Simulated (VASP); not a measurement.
# K in VASP: single point with PBE

Aim: the single point of K with PBE.

Everything below comes from runs of VASP 6.6.1. Logs are shortened: lines on timing, memory, paths and dates and some standing lists are left out, and cuts for length are marked.

### Step 1. The cell of the first run

The cell holds a slab with vacuum, 24 atoms: a = 10.460 Å, b = 15.690 Å, c = 20.845 Å, α = 90.00°, β = 90.00°, γ = 90.00°.

### Step 2. Single point, PBE

Contents of INCAR:

```
PREC = Accurate
ENCUT = 400
EDIFF = 1E-6
ISMEAR = -1
SIGMA = 0.1
LREAL = False
LASPH = True
NELM = 120
ALGO = Normal
ISIF = 2
LWAVE = False
LCHARG = False
GGA = PE
NBANDS = 126
GGA_COMPAT = False
NELMDL = -8
```

Contents of KPOINTS:

```
regular mesh
0
Gamma
  2 1 1
```

Contents of POSCAR:

```
K
1.0
   10.4600000000      0.0000000000      0.0000000000
    0.0000000000     15.6900000000      0.0000000000
    0.0000000000      0.0000000000     20.8450000000
K
24
Direct
    0.2500000000      0.1666666667      0.0479731350
    0.7500000000      0.1666666667      0.0479731350
    0.2500000000      0.5000000000      0.0479731350
    0.7500000000      0.5000000000      0.0479731350
    0.2500000000      0.8333333333      0.0479731350
    0.7500000000      0.8333333333      0.0479731350
    0.0554875717      0.0934608031      0.2306164548
    0.6562619503      0.0433269598      0.2104149676
    0.0072944551      0.3994072658      0.1892923963
    0.4390439771      0.3113193117      0.1814727752
   -0.1109177820      0.6751115360      0.2313840249
    0.4824856597      0.6599107712      0.1210889902
    0.4116156788      0.0478776291      0.3504773327
    0.7306787763      0.3320203952      0.3449220437
    0.4166061185      0.5254429573      0.3130726793
    0.6639196941      0.5236711281      0.5133173423
    0.2743307839      0.8597769280      0.2381962101
    0.5675717017      0.7582855322      0.4543391701
   -0.1217304015     -0.0959337157      0.3570304629
    0.1563288719     -0.0945379222      0.5071863756
    0.2056118547      0.2761121734      0.3805708803
    0.6956596558      0.1030210325      0.4816598705
    0.0904206501      0.6343913321      0.4246294075
    0.3823422562      0.6779987253      0.5856608299
```

Potentials or basis: VASP PAW PBE potentials, release 64 (K_sv).

On the command line:

```console
$ cat potpaw_PBE.64/K_sv/POTCAR > POTCAR
$ mpirun -np 1 vasp_std > vasp.out
```

OUTCAR:

```text
PREC = Accurate
   ENCUT = 400
   EDIFF = 1E-6
   ISMEAR = -1
   LREAL = False
   LASPH = True
   NELM = 120
   ISIF = 2
   GGA = PE
   NELMDL = -8

 ion  position               nearest neighbor table
   1  0.250  0.167  0.048-
   2  0.750  0.167  0.048-
   3  0.250  0.500  0.048-
   4  0.750  0.500  0.048-
   5  0.250  0.833  0.048-
   6  0.750  0.833  0.048-
[... 9 lines left out ...]
  16  0.664  0.524  0.513-
  17  0.274  0.860  0.238-
  18  0.568  0.758  0.454-  24 3.58
  19  0.878  0.904  0.357-
  20  0.156  0.905  0.507-
  21  0.206  0.276  0.381-
  22  0.696  0.103  0.482-
  23  0.090  0.634  0.425-
  24  0.382  0.678  0.586-  18 3.58

  LATTYP: Found a simple orthorhombic cell.
 ALAT       =    10.4600000000
 B/A-ratio  =     1.5000000000
 C/A-ratio  =     1.9928298279

  Lattice vectors:

 A1 = (  10.4600000000,   0.0000000000,   0.0000000000)
 A2 = (   0.0000000000,  15.6900000000,   0.0000000000)
 A3 = (   0.0000000000,   0.0000000000,  20.8450000000)

Analysis of symmetry for initial positions (statically):
=====================================================================
 Subroutine PRICEL returns:
 Original cell was already a primitive cell.

 Routine SETGRP: Setting up the symmetry group for a
 simple orthorhombic supercell.

 Subroutine GETGRP returns: Found  1 space group operations
 (whereof  1 operations were pure point group operations)
 out of a pool of  8 trial point group operations.

The static configuration has the point symmetry C_1 .

Analysis of symmetry for dynamics (positions and initial velocities):
=====================================================================
 Subroutine PRICEL returns:
 Original cell was already a primitive cell.

 Routine SETGRP: Setting up the symmetry group for a
 simple orthorhombic supercell.

 Subroutine GETGRP returns: Found  1 space group operations
 (whereof  1 operations were pure point group operations)
 out of a pool of  8 trial point group operations.

The dynamic configuration has the point symmetry C_1 .

 Subroutine INISYM returns: Found  1 space group operations
 (whereof  1 operations are pure point group operations),
 and found     1 'primitive' translations

----------------------------------------------------------------------------------------

                                     Primitive cell

  volume of cell :    3421.0272

  direct lattice vectors                    reciprocal lattice vectors
    10.460000000  0.000000000  0.000000000     0.095602294  0.000000000  0.000000000
     0.000000000 15.690000000  0.000000000     0.000000000  0.063734863  0.000000000
     0.000000000  0.000000000 20.845000000     0.000000000  0.000000000  0.047973135

  length of vectors
    10.460000000 15.690000000 20.845000000     0.095602294  0.063734863  0.047973135

  position of ions in fractional coordinates (direct lattice)
     0.250000000  0.166666667  0.047973135
     0.750000000  0.166666667  0.047973135
     0.250000000  0.500000000  0.047973135
     0.750000000  0.500000000  0.047973135
     0.250000000  0.833333333  0.047973135
     0.750000000  0.833333333  0.047973135
[... 16 lines left out ...]
     0.090420650  0.634391332  0.424629407
     0.382342256  0.677998725  0.585660830

  ion indices of the primitive-cell ions
   primitive index   ion index
                 1           1
                 2           2
                 3           3
                 4           4
                 5           5
                 6           6
[... 16 lines left out ...]
                23          23
                24          24

----------------------------------------------------------------------------------------

 KPOINTS: regular mesh

Automatic generation of k-mesh.
 Grid dimensions read from file:
 generate k-points for:    2    1    1

 Generating k-lattice:

  Cartesian coordinates                     Fractional coordinates (reciprocal lattice)
     0.047801147  0.000000000  0.000000000     0.500000000  0.000000000  0.000000000
     0.000000000  0.063734863  0.000000000     0.000000000  1.000000000  0.000000000
     0.000000000  0.000000000  0.047973135     0.000000000  0.000000000  1.000000000

  Length of vectors
     0.047801147  0.063734863  0.047973135

  Shift w.r.t. Gamma in fractional coordinates (k-lattice)
     0.000000000  0.000000000  0.000000000

 Subroutine IBZKPT returns following result:
 ===========================================

 Found      2 irreducible k-points:

 Following reciprocal coordinates:
            Coordinates               Weight
  0.000000  0.000000  0.000000      1.000000
  0.500000  0.000000  0.000000      1.000000
   k-points           NKPTS =      2   k-points in BZ     NKDIM =      2   number of bands    NBANDS=    126
   number of dos      NEDOS =    301   number of ions     NIONS =     24
   total plane-waves  NPLWV = ******
   dimension x,y,z NGX =    70 NGY =  108 NGZ =  140
   dimension x,y,z NGXF=   140 NGYF=  216 NGZF=  280
   ions per type =              24
   NGX,Y,Z   is equivalent  to a cutoff of  11.13, 11.44, 11.17 a.u.
   NGXF,Y,Z  is equivalent  to a cutoff of  22.25, 22.89, 22.33 a.u.
 SYSTEM =  unknown system
   PREC   = accura    normal or accurate (medium, high low for compatibility)
   ISTART =      0    job   : 0-new  1-cont  2-samecut
   ICHARG =      2    charge: 1-file 2-atom 10-const
   ISPIN  =      1    spin polarized calculation?
   LNONCOLLINEAR =      F non collinear calculations
   LSORBIT =      F    spin-orbit coupling
   LASPH  =      T    aspherical Exc in radial PAW
   ENCUT  =  400.0 eV  29.40 Ry    5.42 a.u.  17.06 25.59 33.99*2*pi/ulx,y,z
   NELM   =    120;   NELMIN=  2; NELMDL= -8     # of ELM steps
   EDIFF  = 0.1E-05   stopping-criterion for ELM
   LREAL  =      F    real-space projection
   EDIFFG = 0.1E-04   stopping-criterion for IOM
   NSW    =      0    number of steps for IOM
   IBRION =     -1    ionic relax: 0-MD 1-quasi-New 2-CG
   NFREE  =      0    steps in history (QN), initial steepest desc. (CG)
   ISIF   =      2    stress and relaxation
   ISYM   =      2    0-nonsym 1-usesym 2-fastsym
   POTIM  = 0.5000    time-step for ionic-motion
   TEBEG  =    0.0;   TEEND  =   0.0 temperature during run
   PSTRESS=    0.0 pullay stress
   NELECT =     216.0000    total number of electrons
   NUPDOWN=      -1.0000    fix difference up-down
   EMIN   =  10.00;   EMAX   =-10.00  energy-range for DOS
   EFERMI =   0.00;   METHOD = LEGACY
   ISMEAR =    -1;   SIGMA  =   0.10  broadening in eV -4-tet -1-fermi 0-gaus
   EFERMI_NEDOS =   21; number of points for ismear=-14 and -15
   IALGO  =     38    algorithm
   IMIX   =      4    mixing-type and parameters
     AMIX     =   0.40;   BMIX     =  1.00
     AMIX_MAG =   1.60;   BMIX_MAG =  1.00
  volume/ion in A,a.u.               =     142.54       961.93
  Fermi-wavevector in a.u.,A,eV,Ry     =   0.651889  1.231892  5.781929  0.424960
  Thomas-Fermi vector in A             =   1.721634
   LORBIT       =      0    0 simple, 1 ext, 2 COOP (PROOUT), +10 PAW based schemes
   GGA     = PE    functional components
   LHFCALC =     F    Hartree Fock is set to
   AEXX    =    0.0000 exact exchange contribution
   IVDW    =     0    specifies the selected vdW correction
   LEPSILON=     F    determine dielectric tensor
   LRPA    =     F    only Hartree local field effects (RPA)
 non-spin polarized calculation
  energy-cutoff  :      400.00
  volume of cell :     3421.03
 maximum number of plane-waves:     62194
 NGX is ok and might be reduce to    70
   NGX = 35   NGY = 51   NGZ = 67

 number of electron     216.0000005 magnetization

 Free energy of the ion-electron system (eV)
  ---------------------------------------------------
  ext. energy  EPLUGINS =         0.00000000
  ---------------------------------------------------
  free energy    TOTEN  =       -21.16804146 eV

  energy without entropy =      -20.52200432  energy(sigma->0) =      -20.84502289

 E-fermi :  -1.0798     XC(G=0):  -3.7278

 val. band max:       -1.0944165101   @ k =   0.0000   0.0000   0.0000
 cond. band min:      -0.9466672192   @ k =   0.0000   0.0000   0.0000
 fundamental gap:      0.1477492910
 Fermi energy:        -1.0797955618

 k-point     1 :       0.0000    0.0000    0.0000
  band No.  band energies     occupation
      1     -33.7881      2.00000
      2     -33.6851      2.00000
      3     -33.6657      2.00000
      4     -33.6312      2.00000
      5     -33.6208      2.00000
      6     -33.6077      2.00000
[... 112 lines left out ...]
    119      -0.3523      0.00138
    120      -0.3193      0.00100

 k-point     2 :       0.5000    0.0000    0.0000
  band No.  band energies     occupation
      1     -33.7881      2.00000
      2     -33.6851      2.00000
      3     -33.6657      2.00000
      4     -33.6312      2.00000
      5     -33.6208      2.00000
      6     -33.6077      2.00000
[... 112 lines left out ...]
    119      -0.1196      0.00014
    120      -0.0832      0.00009
 [bands above 120 left out]

------------------------ aborting loop because EDIFF is reached ----------------------------------------

  FORCE on cell =-STRESS in cart. coord.  units (eV):
  Direction    XX          YY          ZZ          XY          YZ          ZX
  --------------------------------------------------------------------------------------
  -------------------------------------------------------------------------------------
  Total       -2.5337608     -3.2657983      1.6342573     -0.3560832     -0.1792786     -0.3322176
  in kB       -1.1866419     -1.5294786      0.7653754     -0.1667653     -0.0839620     -0.1555882
  external PRESSURE =      -0.6502484 kB  Pullay stress =       0.0000000 kB

 VOLUME and BASIS-vectors are now :
 -----------------------------------------------------------------------------
  energy-cutoff  :      400.00
  volume of cell :     3421.03
      direct lattice vectors                 reciprocal lattice vectors
    10.460000000  0.000000000  0.000000000     0.095602294  0.000000000  0.000000000
     0.000000000 15.690000000  0.000000000     0.000000000  0.063734863  0.000000000
     0.000000000  0.000000000 20.845000000     0.000000000  0.000000000  0.047973135

 POSITION                                       TOTAL-FORCE (eV/Angst)
 -----------------------------------------------------------------------------------
      2.61500      2.61500      1.00000        -0.040139     -0.076514     -0.041044
      7.84500      2.61500      1.00000         0.069156      0.100493     -0.065164
      2.61500      7.84500      1.00000        -0.138033     -0.096838     -0.144395
      7.84500      7.84500      1.00000         0.039238     -0.080814     -0.049449
      2.61500     13.07500      1.00000        -0.152059      0.151073     -0.195395
      7.84500     13.07500      1.00000         0.082871      0.101253      0.023021
[... 16 lines left out ...]
      0.94580      9.95360      8.85140        -0.059987     -0.012393     -0.021940
      3.99930     10.63780     12.20810        -0.291677     -0.073219      0.324342
 -----------------------------------------------------------------------------------
    total drift:                               -0.000602     -0.000966     -0.000550

  FREE ENERGIE OF THE ION-ELECTRON SYSTEM (eV)
  ---------------------------------------------------
  free  energy   TOTEN  =       -21.1680414555 eV

  energy  without entropy=      -20.5220043184  energy(sigma->0) =      -20.84502289
```

Wall time 55 min (1 thread of Intel Xeon 8259CL, shared host); peak memory 1.7 GiB.

What came out:

```yaml
Free_energy: -21.1680 eV
Largest_force: 0.554 eV/Å
Band_gap_on_the_k_mesh: zero (bands 108 and 109 overlap by 0.28 eV)
```

Forces on the atoms (eV/Å):
```
K   -0.040 -0.077 -0.041
K    0.069  0.100 -0.065
K   -0.138 -0.097 -0.144
K    0.039 -0.081 -0.049
K   -0.152  0.151 -0.195
K    0.083  0.101  0.023
K   -0.002  0.100 -0.063
K   -0.055 -0.092 -0.089
K    0.008 -0.115  0.083
K    0.109 -0.001  0.022
K   -0.013 -0.022 -0.042
K    0.128  0.028  0.274
K   -0.072  0.002  0.188
K    0.037 -0.060  0.029
K    0.000  0.108  0.010
K    0.145 -0.253 -0.061
K   -0.002 -0.187  0.152
K    0.144  0.331 -0.420
K   -0.014 -0.019  0.000
K    0.038  0.054 -0.024
K   -0.049  0.099  0.082
K    0.089  0.015  0.030
K   -0.060 -0.012 -0.022
K   -0.292 -0.073  0.324
```

Levels at points of the mesh, in eV from the Fermi level:
```csv
k point,band 105,band 106,band 107,band 108,band 109,band 110,band 111,band 112
"(0.00, 0.00, 0.00)",-0.29,-0.05,-0.01,0.13,0.14,0.20,0.24,0.26
"(0.50, 0.00, 0.00)",-0.49,-0.34,-0.21,-0.20,-0.15,-0.02,0.28,0.37
```

Caveat: the k points lie up to 0.40 Å⁻¹ apart; the atoms stand as in a frame of molecular dynamics; there is no dipole correction, which matters where the two faces differ.

The gap in the log of VASP goes by the Fermi energy; the results here count the filled bands.